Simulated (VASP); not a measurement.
Computed with PBE GGA, VASP's PBE PAW potentials (set 64) (plane waves; VASP).

Input for VASP

### INCAR
```
# general
SYSTEM  = Cd
PREC    = Accurate
ENCUT   = 480
LREAL   = F
LASPH   = T

# electronic loop
EDIFF   = 1E-7
NELM    = 100
ALGO    = Normal
LMAXMIX = 4

# smearing
ISMEAR  = 1
SIGMA   = 0.1

# functional
GGA     = PE

# ions
ISIF    = 2

# output
LWAVE   = F
LCHARG  = F
```

File POSCAR:
```
Cd
2.993130
  0.5000000293  -0.8660255549   0.0000000000
  0.5000000293   0.8660255549   0.0000000000
  0.0000000000   0.0000000000   1.9548119739
Cd
2
Cart
  0.5000000293   0.2886757623   0.4887029935
  0.5000000293  -0.2886757623   1.4661089804
```

### KPOINTS
```
Automatic mesh
0
Gamma
14 14 6
0 0 0
```

POTCAR, in this order: Cd (PBE.64 set). Program: vasp_std.

Estimate the energy per atom (σ→0), pressure, band gap (on the k-mesh).

- energy per atom (σ→0): -0.739 eV/atom
- band gap (on the k-mesh): none (metal, semimetal or under 0.01 eV)
- pressure: 1.02 GPa

OSZICAR:
```
...
DAV:   5    -0.157089009208E+01   -0.11193E-04   -0.11194E-04  3880   0.936E-02    0.407E+00
DAV:   6    -0.148159547970E+01    0.89295E-01   -0.27310E-01  3248   0.665E+00    0.328E+00
DAV:   7    -0.147814212595E+01    0.34534E-02   -0.28396E-02  3496   0.172E+00    0.161E+00
DAV:   8    -0.147869152752E+01   -0.54940E-03   -0.34064E-03  3336   0.817E-01    0.887E-02
DAV:   9    -0.147874063326E+01   -0.49106E-04   -0.36241E-05  3960   0.702E-02    0.348E-02
DAV:  10    -0.147878046254E+01   -0.39829E-04   -0.36604E-05  3352   0.684E-02    0.386E-03
DAV:  11    -0.147878037863E+01    0.83911E-07   -0.27660E-08  3032   0.164E-03
   1 F= -.14787804E+01 E0= -.14787717E+01  d E =-.258946E-04
```

The crystal is elemental Cd in the hcp structure. Its cell was relaxed beforehand, which changed the volume by +5 %, but the pressure left in this run shows that it isn't at the equilibrium volume for these settings.
